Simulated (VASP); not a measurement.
# NaI: convergence, gap renormalisation by electron-phonon coupling

NaI, Fm-3m (no. 225), 2 atoms in the cell. PBEsol, electron-phonon self-energy by perturbation theory (Fan-Migdal and Debye-Waller); PAW potentials I, Na_pv (PBE set). VASP 6.6.1.

Wanted: zero-point change of the fundamental gap within 12 %; change of the fundamental gap at 300 K within 12 %.

The series start from ELPH_NBANDS: all (-2); Cutoff of the last step (eV), with NGX, NGY, NGZ typed as the potential's grid: 340; Dense mesh (KPOINTS_ELPH): 4x4x4; ELPH_SELFEN_DELTA: 0.01; SCF mesh of the last step: 5x5x5; Supercell: 2x2x2; KPOINTS_OPT_MODE: 2; ENCUTLR: 50. Each series keeps the choices made before it, and each single choice may use up half of a tolerance.

## ELPH_NBANDS

| ELPH_NBANDS | Zero-point change of the fundamental gap (meV) | Change of the fundamental gap at 300 K (meV) | Time of the last step (s) |
|---|---|---|---|
| 8 per atom | -54.36 | -262.7 | 8.0 |
| 25 per atom | -30.67 | -86.92 | 9.1 |
| 80 per atom | -73.81 | -348.1 | 12 |
| all (-2) (reference) | -46.38 | -200.4 | 34 |

Chosen: all (-2); the one before it in the list is off by more than half of the tolerance.

## Cutoff of the last step (eV), with NGX, NGY, NGZ typed as the potential's grid

| Cutoff of the last step (eV), with NGX, NGY, NGZ typed as the potential's grid | Zero-point change of the fundamental gap (meV) | Change of the fundamental gap at 300 K (meV) | Time of the last step (s) |
|---|---|---|---|
| 180 | -46.99 | -211.3 | 19 |
| 220 | -43.79 | -196.5 | 23 |
| 260 | -50.55 | -218.6 | 24 |
| 300 | -52.54 | -230.3 | 28 |
| 340 (reference) | -46.38 | -200.4 | 34 |

Chosen: 340; the next looser run is off by more than half of the tolerance, so convergence isn't shown beyond this value.

## Dense mesh (KPOINTS_ELPH)

| Dense mesh (KPOINTS_ELPH) | Zero-point change of the fundamental gap (meV) | Change of the fundamental gap at 300 K (meV) | Time of the last step (s) |
|---|---|---|---|
| 2x2x2 | -29.81 | -108.5 | 11 |
| 3x3x3 | -39.48 | -166.8 | 20 |
| 4x4x4 | -46.38 | -200.4 | 34 |
| 5x5x5 | -52.35 | -222.8 | 36 |
| 7x7x7 | -63.61 | -267.3 | 69 |
| 9x9x9 | -72.57 | -305.4 | 141 |
| 11x11x11 (reference) | -80.03 | -324.3 | 240 |

Chosen: 11x11x11; the next looser run is off by more than half of the tolerance, so convergence isn't shown beyond this value.

## ELPH_SELFEN_DELTA

| ELPH_SELFEN_DELTA | Zero-point change of the fundamental gap (meV) | Change of the fundamental gap at 300 K (meV) | Time of the last step (s) |
|---|---|---|---|
| 0.2 | -42.53 | -186.4 | 253 |
| 0.1 | -55.58 | -225.5 | 254 |
| 0.05 | -67.44 | -259.2 | 234 |
| 0.02 | -77.49 | -294.6 | 225 |
| 0.01 (reference) | -80.03 | -324.3 | 240 |

Chosen: 0.01; the next looser run is off by more than half of the tolerance, so convergence isn't shown beyond this value.

## SCF mesh of the last step

| SCF mesh of the last step | Zero-point change of the fundamental gap (meV) | Change of the fundamental gap at 300 K (meV) | Time of the last step (s) |
|---|---|---|---|
| 2x2x2 | -79.27 | -326.3 | 222 |
| 3x3x3 | -79.9 | -324.6 | 252 |
| 4x4x4 | -80.01 | -324.4 | 266 |
| 5x5x5 | -80.03 | -324.3 | 240 |
| 7x7x7 (reference) | -80.04 | -324.3 | 209 |

Chosen: 2x2x2, the loosest value from which every tighter one stays within half of the tolerance.

## Supercell

| Supercell | Zero-point change of the fundamental gap (meV) | Change of the fundamental gap at 300 K (meV) | Time of the last step (s) |
|---|---|---|---|
| 2x2x2 | -79.27 | -326.3 | 222 |
| 3x3x3 (reference) | -75.76 | -317.9 | 201 |

Chosen: 2x2x2.

## KPOINTS_OPT_MODE

| KPOINTS_OPT_MODE | Zero-point change of the fundamental gap (meV) | Change of the fundamental gap at 300 K (meV) | Time of the last step (s) |
|---|---|---|---|
| 2 | -79.27 | -326.3 | 222 |
| 1 | -79.27 | -326.3 | 190 |

Chosen: 1, the fastest of those that stay within half of the tolerance.

## ENCUTLR

| ENCUTLR | Zero-point change of the fundamental gap (meV) | Change of the fundamental gap at 300 K (meV) | Time of the last step (s) |
|---|---|---|---|
| 10 | -60.94 | -275.4 | 212 |
| 20 | -72.45 | -306.8 | 235 |
| 30 | -76.84 | -319.1 | 255 |
| 50 | -79.27 | -326.3 | 190 |
| 80 (reference) | -79.74 | -327.4 | 242 |

Chosen: 30.

## All choices together

| Input | Zero-point change of the fundamental gap (meV) | Change of the fundamental gap at 300 K (meV) | Time of the last step (s) |
|---|---|---|---|
| explicit switches alone: default bands, mesh and broadening (naive) | -55.89 | -254.6 | 7.5 |
| chosen settings | -76.84 | -319.1 | 255 |
| reference settings throughout | -76.45 | -315.7 | 242 |

The chosen settings stay within the tolerance of the reference run, but the reference itself isn't shown to be converged in: Cutoff of the last step (eV), with NGX, NGY, NGZ typed as the potential's grid, Dense mesh (KPOINTS_ELPH), ELPH_SELFEN_DELTA.

## The input

INCAR.step1:
```
  ALGO = Normal
  EDIFF = 1E-8
  EDIFFG = -0.001
  EFERMI = MIDGAP
  ENCUT = 340
  GGA = PS
  IBRION = 2
  ISIF = 3
  ISMEAR = 0
  LASPH = True
  LCHARG = False
  LREAL = False
  LWAVE = False
  NELM = 100
  NSW = 60
  PREC = Accurate
  SIGMA = 0.01
```

INCAR.step2, as INCAR.step1 but for:
```
- EDIFFG = -0.001
- IBRION = 2
- ISIF = 3
- NSW = 60
+ LEPSILON = True
```

INCAR.step3:
```
  ALGO = Normal
  EDIFF = 1E-7
  EFERMI = MIDGAP
  ELPH_POT_GENERATE = True
  ELPH_POT_LATTICE = 0.0000000000 3.1987746316 3.1987746316 3.1987746316 0.0000000000 3.1987746316 3.1987746316 3.1987746316 0.0000000000
  ENCUT = 340
  GGA = PS
  IBRION = 6
  ISMEAR = 0
  KPAR = 2
  LASPH = True
  LCHARG = False
  LREAL = False
  LWAVE = False
  NELM = 100
  NFREE = 2
  NSW = 1
  PHON_BORN_CHARGES = -1.18103 0.00000 0.00000 0.00000 -1.18103 0.00000 0.00000 0.00000 -1.18103 1.18103 0.00000 0.00000 0.00000 1.18103 0.00000 0.00000 0.00000 1.18103
  PHON_DIELECTRIC = 3.48044 0.00000 0.00000 0.00000 3.48044 0.00000 0.00000 0.00000 3.48044
  POTIM = 0.015
  PREC = Accurate
  SIGMA = 0.01
```

INCAR.step4:
```
  ALGO = Normal
  EDIFF = 1E-8
  EFERMI = MIDGAP
  ELPH_IGNORE_IMAG_PHONONS = True
  ELPH_MODE = RENORM
  ELPH_NBANDS = -2
  ELPH_SELFEN_DELTA = 0.01
  ELPH_SELFEN_TEMPS = 0 100 200 300 400 500 600
  ENCUT = 340
  ENCUTLR = 30
  GGA = PS
  ISMEAR = 0
  KPAR = 8
  KPOINTS_OPT_MODE = 1
  LASPH = True
  LCHARG = False
  LREAL = False
  LWAVE = False
  NELM = 100
  PREC = Accurate
  SIGMA = 0.01
```

KPOINTS.step1:
```
k-points
0
Gamma
  8 8 8
```

KPOINTS.step2:
```
k-points
0
Gamma
  9 9 9
```

KPOINTS.step3:
```
Automatic mesh
0
Gamma
  2 2 2
  0 0 0
```

KPOINTS_ELPH:
```
Automatic mesh
0
Gamma
  11 11 11
  0 0 0
```

POSCAR.step1:
```
NaI
1.0
    0.0000000000      3.2364000000      3.2364000000
    3.2364000000      0.0000000000      3.2364000000
    3.2364000000      3.2364000000      0.0000000000
I Na
1 1
Direct
    0.5000000000      0.5000000000      0.5000000000
    0.0000000000      0.0000000000      0.0000000000
```

POSCAR.step2:
```
I  Na
 1.0000000000000000
     0.0000000000000000    3.1987746316006644    3.1987746316006644
     3.1987746316006644   -0.0000000000000000    3.1987746316006644
     3.1987746316006644    3.1987746316006644   -0.0000000000000000
 I   Na
   1   1
Direct
  0.5000000000000000  0.5000000000000000  0.5000000000000000
  1.0000000000000000  0.0000000000000000  1.0000000000000000
```

POSCAR.step3:
```
I  Na
 1.0000000000000000
     0.0000000000000000    6.3975492632013289    6.3975492632013289
     6.3975492632013289    0.0000000000000000    6.3975492632013289
     6.3975492632013289    6.3975492632013289    0.0000000000000000
 I   Na
   8   8
Direct
  0.2500000000000000  0.2500000000000000  0.2500000000000000
  0.2499999999999999  0.2499999999999999  0.7499999999999999
  0.2499999999999999  0.7499999999999999  0.2500000000000001
  0.2499999999999998  0.7500000000000000  0.7500000000000000
  0.7500000000000000  0.2499999999999999  0.2500000000000000
  0.7500000000000002  0.2499999999999999  0.7499999999999999
  0.7500000000000000  0.7500000000000000  0.2499999999999999
  0.7500000000000000  0.7500000000000000  0.7500000000000000
  0.4999999999999998 -0.0000000000000001  0.5000000000000000
  0.5000000000000001 -0.0000000000000000  0.0000000000000001
  0.5000000000000000  0.5000000000000000  0.4999999999999999
  0.5000000000000001  0.5000000000000001  0.0000000000000001
  0.0000000000000000 -0.0000000000000001  0.5000000000000000
  0.0000000000000001  0.0000000000000000  0.0000000000000001
  0.0000000000000001  0.5000000000000000  0.4999999999999999
  0.0000000000000001  0.5000000000000001  0.0000000000000001
```

Commands (each step's output is kept before the next begins):
```
cat potpaw_PBE.64/I/POTCAR potpaw_PBE.64/Na_pv/POTCAR > POTCAR
cp INCAR.step1 INCAR
cp KPOINTS.step1 KPOINTS
cp POSCAR.step1 POSCAR
mpirun -np 8 vasp_std > vasp.out
cp CONTCAR POSCAR
cp INCAR.step2 INCAR
cp KPOINTS.step2 KPOINTS
cp POSCAR.step2 POSCAR
mpirun -np 8 vasp_std > vasp.out
cp INCAR.step3 INCAR
cp KPOINTS.step3 KPOINTS
cp POSCAR.step3 POSCAR
mpirun -np 8 vasp_std > vasp.out
cp CONTCAR_ELPH POSCAR
cp INCAR.step4 INCAR
mpirun -np 8 vasp_std > vasp.out
```

Limits: Runs without spin-orbit coupling miss its shifts and splittings of the band edges, which are large with heavy elements; in a polar crystal the result still changes slowly with the q mesh, so it should be extrapolated; points of the mesh where the interpolated phonons come out imaginary (near Gamma, with a small supercell) are skipped; the force constants come from a small supercell.

The chosen input took VASP 6.6.1 475 s on 8 cores (AMD EPYC 7R43 (Zen 3)), a shared host.

## An input that fails: long-range terms off in a polar crystal

It runs to its end, but against the unchanged starting input it is off by 33 % in the zero-point change of the fundamental gap, 20 % in the change of the fundamental gap at 300 K.

Changes against the starting input:
```
(step 4)
+ ELPH_LR = 0
+ IFC_LR = 0
```
